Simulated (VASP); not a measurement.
# CS2 in VASP: molecular dynamics with PBE+D3(BJ)

Aim: the molecular dynamics of CS2 with PBE+D3(BJ).

Program: VASP 6.6.1. These are calculated values, not measurements. Logs are shortened: lines on timing, memory, paths and dates and some standing lists are left out, and cuts for length are marked.

### Step 1. The cell of the first run

The cell holds a disordered packing, 24 atoms: a = 9.283 Å, b = 9.283 Å, c = 9.283 Å, α = 90.00°, β = 90.00°, γ = 90.00°.

### Step 2. Molecular dynamics, PBE+D3(BJ)

Input file INCAR:

```
SYSTEM = CS2
PREC = Accurate
ENCUT = 520
EDIFF = 1E-5
ISMEAR = -1
SIGMA = 0.05
LREAL = Auto
LASPH = .TRUE.
NELM = 80
ALGO = Normal
ISIF = 2
LWAVE = .FALSE.
LCHARG = .TRUE.
GGA = PE
IVDW = 12
IBRION = 0
NSW = 40
POTIM = 1.5
TEBEG = 700.0
TEEND = 700.0
ISYM = 0
NELMIN = 4
RANDOM_SEED = 138740 0 0
MDALGO = 3
LANGEVIN_GAMMA = 20 20
```

Input file KPOINTS:

```
Automatic mesh
0
G
  1 1 1
  0 0 0
```

Input file POSCAR:

```
CS2
1.0
    9.2831780000      0.0000000000      0.0000000000
    0.0000000000      9.2831780000      0.0000000000
    0.0000000000      0.0000000000      9.2831780000
S C
16 8
Direct
    0.1925491200      0.6962240300      0.1641057300
   -0.0312814300      0.7309710200     -0.0841678400
    0.8138432400      0.5321761500      0.3540048500
    0.5008118400      0.4482725100      0.2652114600
    0.1370762800      0.7534679100      0.5486526700
    0.4629632400      0.8033299400      0.6148072900
    1.1135078400      0.0859191600      0.8120937800
    0.9836764800      0.3333773700      0.9981024300
   -0.1089433200     -0.0134994900      0.2585076300
    0.1427244200      0.1706554200      0.3820122900
    0.5860679000      0.4987118700      0.8846694200
    0.3633516000      0.3896889700      0.6575558200
    0.5086117300      1.0799185300      0.3298164400
    0.5598096900      0.8143045400      0.1304083000
    0.6182757500      0.0755782100      0.8729333200
    0.7646458000      0.1946854000      0.5952784100
    0.0807266300      0.7121203400      0.0398456800
    0.6569061900      0.4909378100      0.3107710600
    0.3003580000      0.7779250100      0.5817492600
    1.0489996200      0.2098832700      0.9051465000
    0.0167269000      0.0786666800      0.3199091700
    0.4742293200      0.4450238700      0.7711389500
    0.5337386400      0.9475564700      0.2295420900
    0.6912370100      0.1355803000      0.7341800900
```

Potentials or basis: VASP PAW PBE potentials, release 64 (S, C).

Launch:

```sh
$ cat potpaw_PBE.64/S/POTCAR potpaw_PBE.64/C/POTCAR > POTCAR
$ mpirun -np 1 vasp_gam > vasp.out
```

OUTCAR:

```text
SYSTEM = CS2
   PREC = Accurate
   ENCUT = 520
   EDIFF = 1E-5
   ISMEAR = -1
   LREAL = Auto
   LASPH = .TRUE.
   NELM = 80
   ISIF = 2
   GGA = PE
   IVDW = 12
   IBRION = 0
   NSW = 40
   POTIM = 1.5
   TEBEG = 700.0
   ISYM = 0
   NELMIN = 4
 IVDW          = 12

 ion  position               nearest neighbor table
   1  0.193  0.696  0.164-  17 1.56
   2  0.969  0.731  0.916-  17 1.56
   3  0.814  0.532  0.354-  18 1.56
   4  0.501  0.448  0.265-  18 1.56
   5  0.137  0.753  0.549-  19 1.56
   6  0.463  0.803  0.615-  19 1.56
[... 8 lines left out ...]
  15  0.618  0.076  0.873-  24 1.56
  16  0.765  0.195  0.595-  24 1.56
  17  0.081  0.712  0.040-   1 1.56   2 1.56
  18  0.657  0.491  0.311-   3 1.56   4 1.56
  19  0.300  0.778  0.582-   6 1.56   5 1.56
  20  0.049  0.210  0.905-   8 1.56   7 1.56
  21  0.017  0.079  0.320-   9 1.55  10 1.56
  22  0.474  0.445  0.771-  12 1.56  11 1.56
  23  0.534  0.948  0.230-  13 1.56  14 1.56
  24  0.691  0.136  0.734-  16 1.56  15 1.56

IMPORTANT INFORMATION: All symmetrisations will be switched off!
NOSYMM: (Re-)initialisation of all symmetry stuff for point group C_1.

----------------------------------------------------------------------------------------

                                     Primitive cell

  volume of cell :     800.0001

  direct lattice vectors                    reciprocal lattice vectors
     9.283178000  0.000000000  0.000000000     0.107721731  0.000000000  0.000000000
     0.000000000  9.283178000  0.000000000     0.000000000  0.107721731  0.000000000
     0.000000000  0.000000000  9.283178000     0.000000000  0.000000000  0.107721731

  length of vectors
     9.283178000  9.283178000  9.283178000     0.107721731  0.107721731  0.107721731

  position of ions in fractional coordinates (direct lattice)
     0.192549120  0.696224030  0.164105730
     0.968718570  0.730971020  0.915832160
     0.813843240  0.532176150  0.354004850
     0.500811840  0.448272510  0.265211460
     0.137076280  0.753467910  0.548652670
     0.462963240  0.803329940  0.614807290
[... 16 lines left out ...]
     0.533738640  0.947556470  0.229542090
     0.691237010  0.135580300  0.734180090

  ion indices of the primitive-cell ions
   primitive index   ion index
                 1           1
                 2           2
                 3           3
                 4           4
                 5           5
                 6           6
[... 16 lines left out ...]
                23          23
                24          24

----------------------------------------------------------------------------------------

 KPOINTS: Automatic mesh

Automatic generation of k-mesh.
 Grid dimensions read from file:
 generate k-points for:    1    1    1

 Generating k-lattice:

  Cartesian coordinates                     Fractional coordinates (reciprocal lattice)
     0.107721731  0.000000000  0.000000000     1.000000000  0.000000000  0.000000000
     0.000000000  0.107721731  0.000000000     0.000000000  1.000000000  0.000000000
     0.000000000  0.000000000  0.107721731     0.000000000  0.000000000  1.000000000

  Length of vectors
     0.107721731  0.107721731  0.107721731

  Shift w.r.t. Gamma in fractional coordinates (k-lattice)
     0.000000000  0.000000000  0.000000000

 Subroutine IBZKPT returns following result:
 ===========================================

 Found      1 irreducible k-points:

 Following reciprocal coordinates:
            Coordinates               Weight
  0.000000  0.000000  0.000000      1.000000
   k-points           NKPTS =      1   k-points in BZ     NKDIM =      1   number of bands    NBANDS=     77
   number of dos      NEDOS =    301   number of ions     NIONS =     24
   total plane-waves  NPLWV = 343000
   dimension x,y,z NGX =    70 NGY =   70 NGZ =   70
   dimension x,y,z NGXF=   140 NGYF=  140 NGZF=  140
   ions per type =              16   8
   NGX,Y,Z   is equivalent  to a cutoff of  12.54, 12.54, 12.54 a.u.
   NGXF,Y,Z  is equivalent  to a cutoff of  25.07, 25.07, 25.07 a.u.
 SYSTEM =  CS2
   PREC   = accura    normal or accurate (medium, high low for compatibility)
   ISTART =      0    job   : 0-new  1-cont  2-samecut
   ICHARG =      2    charge: 1-file 2-atom 10-const
   ISPIN  =      1    spin polarized calculation?
   LNONCOLLINEAR =      F non collinear calculations
   LSORBIT =      F    spin-orbit coupling
   LASPH  =      T    aspherical Exc in radial PAW
   ENCUT  =  520.0 eV  38.22 Ry    6.18 a.u.  17.26 17.26 17.26*2*pi/ulx,y,z
   NELM   =     80;   NELMIN=  4; NELMDL= -5     # of ELM steps
   EDIFF  = 0.1E-04   stopping-criterion for ELM
   LREAL  =      T    real-space projection
   EDIFFG = 0.1E-03   stopping-criterion for IOM
   NSW    =     40    number of steps for IOM
   IBRION =      0    ionic relax: 0-MD 1-quasi-New 2-CG
   NFREE  =      0    steps in history (QN), initial steepest desc. (CG)
   ISIF   =      2    stress and relaxation
   ISYM   =      0    0-nonsym 1-usesym 2-fastsym
   POTIM  = 1.5000    time-step for ionic-motion
   TEBEG  =  700.0;   TEEND  = 700.0 temperature during run
   PSTRESS=    0.0 pullay stress
   NELECT =     128.0000    total number of electrons
   NUPDOWN=      -1.0000    fix difference up-down
   EMIN   =  10.00;   EMAX   =-10.00  energy-range for DOS
   EFERMI =   0.00;   METHOD = LEGACY
   ISMEAR =    -1;   SIGMA  =   0.05  broadening in eV -4-tet -1-fermi 0-gaus
   EFERMI_NEDOS =   21; number of points for ismear=-14 and -15
   IALGO  =     38    algorithm
   IMIX   =      4    mixing-type and parameters
     AMIX     =   0.40;   BMIX     =  1.00
     AMIX_MAG =   1.60;   BMIX_MAG =  1.00
  volume/ion in A,a.u.               =      33.33       224.94
  Fermi-wavevector in a.u.,A,eV,Ry     =   0.888754  1.679501 10.747015  0.789883
  Thomas-Fermi vector in A             =   2.010225
   LORBIT       =      0    0 simple, 1 ext, 2 COOP (PROOUT), +10 PAW based schemes
   GGA     = PE    functional components
   LHFCALC =     F    Hartree Fock is set to
   AEXX    =    0.0000 exact exchange contribution
   IVDW    =    12    specifies the selected vdW correction
   LEPSILON=     F    determine dielectric tensor
   LRPA    =     F    only Hartree local field effects (RPA)
 molecular dynamics for ions
 non-spin polarized calculation
  energy-cutoff  :      520.00
  volume of cell :      800.00
 maximum number of plane-waves:     10780
 NGX is ok and might be reduce to    70
   NGX = 35   NGY = 35   NGZ = 35

--------------------------------------- Ionic step        1  -------------------------------------------

 number of electron     128.0000002 magnetization

 Free energy of the ion-electron system (eV)
  ---------------------------------------------------
  ext. energy  EPLUGINS =         0.00000000
  ---------------------------------------------------
  free energy    TOTEN  =      -133.31065864 eV

  energy without entropy =     -133.31065864  energy(sigma->0) =     -133.31065864

------------------------ aborting loop because EDIFF is reached ----------------------------------------

 Edisp (eV)   -2.88107

 E8    (eV) :    -0.9665

  FORCE on cell =-STRESS in cart. coord.  units (eV):
  Direction    XX          YY          ZZ          XY          YZ          ZX
  --------------------------------------------------------------------------------------
  -------------------------------------------------------------------------------------
  Total      -4.22717    -2.33980    -3.44298    -0.23383    -0.75192    -0.49922
  in kB      -8.46584    -4.68597    -6.89534    -0.46829    -1.50588    -0.99980
  external pressure =       -6.68 kB  Pullay stress =        0.00 kB
[... 189 lines left out ...]
  ENERGY OF THE ELECTRON-ION-THERMOSTAT SYSTEM (eV)
  ---------------------------------------------------
% ion-electron   TOTEN  =      -135.996858  see above
  kinetic energy EKIN   =         1.998876
  kin. lattice  EKIN_LAT=         0.000000  (temperature  644.33 K)
  nose potential ES     =         0.000000
  nose kinetic   EPS    =         0.000000
  ---------------------------------------------------
  total energy   ETOTAL =      -133.997982 eV

[... ionic steps 4 to 37 ...]

--------------------------------------- Ionic step       38  -------------------------------------------

 number of electron     128.0000000 magnetization

------------------------ aborting loop because EDIFF is reached ----------------------------------------

 Edisp (eV)   -2.88303

 E8    (eV) :    -0.9669
[... 125 lines left out ...]
  ENERGY OF THE ELECTRON-ION-THERMOSTAT SYSTEM (eV)
  ---------------------------------------------------
% ion-electron   TOTEN  =      -135.056921  see above
  kinetic energy EKIN   =         1.595669
  kin. lattice  EKIN_LAT=         0.000000  (temperature  514.36 K)
  nose potential ES     =         0.000000
  nose kinetic   EPS    =         0.000000
  ---------------------------------------------------
  total energy   ETOTAL =      -133.461252 eV

--------------------------------------- Ionic step       40  -------------------------------------------

 number of electron     127.9999995 magnetization

 Free energy of the ion-electron system (eV)
  ---------------------------------------------------
  ext. energy  EPLUGINS =         0.00000000
  ---------------------------------------------------
  free energy    TOTEN  =      -132.03274175 eV

  energy without entropy =     -132.03274175  energy(sigma->0) =     -132.03274175

 E-fermi :  -0.4086     XC(G=0):  -6.4369

 val. band max:       -1.6614889616   @ k =   0.0000   0.0000   0.0000
 cond. band min:       1.2398216280   @ k =   0.0000   0.0000   0.0000
 fundamental gap:      2.9013105897
 Fermi energy:        -0.4086084364

 k-point     1 :       0.0000    0.0000    0.0000
  band No.  band energies     occupation
      1     -17.0225      2.00000
      2     -16.7522      2.00000
      3     -16.6824      2.00000
      4     -16.6583      2.00000
      5     -16.5346      2.00000
      6     -16.4968      2.00000
[... 68 lines left out ...]
     75       1.9624      0.00000
     76       2.0636      0.00000
 [bands above 76 left out]

------------------------ aborting loop because EDIFF is reached ----------------------------------------

 Edisp (eV)   -2.88257

 E8    (eV) :    -0.9667

  FORCE on cell =-STRESS in cart. coord.  units (eV):
  Direction    XX          YY          ZZ          XY          YZ          ZX
  --------------------------------------------------------------------------------------
  -------------------------------------------------------------------------------------
  Total      -9.25900    -3.87953     1.15162    -2.48618    -4.88904     1.18282
  in kB     -18.54319    -7.76963     2.30637    -4.97913    -9.79139     2.36886
  external pressure =       -8.00 kB  Pullay stress =        0.00 kB
[... 45 lines left out ...]
  ENERGY OF THE ELECTRON-ION-THERMOSTAT SYSTEM (eV)
  ---------------------------------------------------
% ion-electron   TOTEN  =      -134.915310  see above
  kinetic energy EKIN   =         1.569499
  kin. lattice  EKIN_LAT=         0.000000  (temperature  505.92 K)
  nose potential ES     =         0.000000
  nose kinetic   EPS    =         0.000000
  ---------------------------------------------------
  total energy   ETOTAL =      -133.345811 eV
```

It took 61 min on 1 thread of Intel Xeon 8259CL, shared host; peak memory 0.82 GiB.

What came out:

| Item | Value |
| --- | --- |
| Dispersion energy per atom | -0.120 eV |

Step by step:
| step | potential energy change (eV) | largest force (eV/Å) | pressure (GPa) | volume (Å³) | temperature (K) |
| --- | --- | --- | --- | --- | --- |
| 1 | 0.0000 | 0.2877 | -0.67 | 800.00 | 672 |
| 2 | 0.0566 | 1.4063 | -0.69 | 800.00 | 654 |
| 3 | 0.1949 | 2.8595 | -0.68 | 800.00 | 644 |
| 4 | 0.3414 | 3.6799 | -0.64 | 800.00 | 618 |
| 5 | 0.4178 | 3.8360 | -0.63 | 800.00 | 624 |
| 6 | 0.4517 | 3.6317 | -0.61 | 800.00 | 643 |
| 7 | 0.4327 | 2.8225 | -0.63 | 800.00 | 631 |
| 8 | 0.4333 | 1.7857 | -0.64 | 800.00 | 627 |
| 9 | 0.5310 | 2.3864 | -0.63 | 800.00 | 608 |
| 10 | 0.7078 | 3.1477 | -0.56 | 800.00 | 566 |
| 11 | 0.8782 | 4.3013 | -0.47 | 800.00 | 535 |
| 12 | 0.9775 | 5.2044 | -0.37 | 800.00 | 518 |
| 13 | 0.9388 | 5.1747 | -0.33 | 800.00 | 544 |
| 14 | 0.8174 | 3.9999 | -0.32 | 800.00 | 589 |
| 15 | 0.7290 | 2.1368 | -0.33 | 800.00 | 601 |
| 16 | 0.7522 | 2.3056 | -0.28 | 800.00 | 600 |
| 17 | 0.9072 | 3.5065 | -0.12 | 800.00 | 578 |
| 18 | 1.0938 | 4.7896 | 0.05 | 800.00 | 570 |
| 19 | 1.1966 | 5.7757 | 0.16 | 800.00 | 573 |
| 20 | 1.1169 | 5.5350 | 0.16 | 800.00 | 613 |
| 21 | 0.9400 | 4.1454 | 0.10 | 800.00 | 654 |
| 22 | 0.8038 | 2.3043 | 0.02 | 800.00 | 668 |
| 23 | 0.8095 | 3.0035 | 0.06 | 800.00 | 661 |
| 24 | 0.9043 | 3.5631 | 0.13 | 800.00 | 628 |
| 25 | 1.0070 | 3.8961 | 0.16 | 800.00 | 565 |
| 26 | 1.0266 | 3.9543 | 0.17 | 800.00 | 499 |
| 27 | 0.9558 | 3.6989 | 0.11 | 800.00 | 494 |
| 28 | 0.8054 | 2.9332 | -0.04 | 800.00 | 524 |
| 29 | 0.7170 | 2.9937 | -0.19 | 800.00 | 544 |
| 30 | 0.6900 | 3.2191 | -0.37 | 800.00 | 556 |
| 31 | 0.7687 | 3.0421 | -0.52 | 800.00 | 532 |
| 32 | 0.8570 | 3.4345 | -0.66 | 800.00 | 541 |
| 33 | 0.9138 | 4.0061 | -0.78 | 800.00 | 545 |
| 34 | 0.9267 | 3.6758 | -0.88 | 800.00 | 542 |
| 35 | 0.9368 | 3.3077 | -0.93 | 800.00 | 532 |
| 36 | 0.9054 | 3.3682 | -0.98 | 800.00 | 542 |
| 37 | 0.9161 | 3.4046 | -0.98 | 800.00 | 556 |
| 38 | 0.9919 | 2.9786 | -0.96 | 800.00 | 539 |
| 39 | 1.1348 | 4.4654 | -0.89 | 800.00 | 514 |
| 40 | 1.2764 | 5.1418 | -0.80 | 800.00 | 506 |

Caveat: the k points lie up to 0.68 Å⁻¹ apart.
